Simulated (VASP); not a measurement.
VASP input:

File POSCAR:
```
ZrO2
1
    0.0000000000     2.5959000000     2.5959000000
    2.5959000000     0.0000000000     2.5959000000
    2.5959000000     2.5959000000     0.0000000000
Zr O
1 2
Direct
 -0.0134827998   0.0134827998   0.0327439424
  0.2500000000   0.2500000000   0.2500000000
  0.7500000000   0.7500000000   0.7500000000
```

### INCAR
```
SYSTEM = ZrO2
PREC = Accurate
ENCUT = 520
EDIFF = 1E-6
NELM = 100
ALGO = Normal
LREAL = .FALSE.
LASPH = .TRUE.
ISMEAR = 0
SIGMA = 0.05
GGA = PE
LMAXMIX = 4
LWAVE = .FALSE.
LCHARG = .FALSE.
ISIF = 2
IBRON = 2
NSW = 10
POTIM = 0.5
ISYM = 0
```

**KPOINTS**
```
Automatic mesh
0
Gamma
6 6 6
0 0 0
```

POTCAR, in this order: Zr_sv O (PBE.64 set). Program: vasp_std.

### Question
What happens when VASP runs on this input?

### Answer
There is a fault: IBRION is misspelt, so VASP ignores the line and takes its default. The run ends without an error. Against the sound run, the energy per atom (σ→0) rises by 0.008 eV/atom; the pressure goes up by 1.46 GPa; the largest force rises by 0.396 eV/Å.



To mend it, set IBRION = 2, set NSW = 40, set EDIFFG = -0.01, remove IBRON, remove POTIM, remove ISYM.

The mended run (PBE GGA, plane waves, VASP's PBE PAW potentials (set 64)) converges, and its OSZICAR ends with
```
   6 F= -.28526471E+02 E0= -.28526471E+02  d E =-.447258E-02
```

The compound is ZrO2 in the fluorite structure, the high-temperature cubic form, which is unstable at 0 K; the monoclinic form is the stable one. The cell was not relaxed at this level, atoms are displaced from their ideal sites.
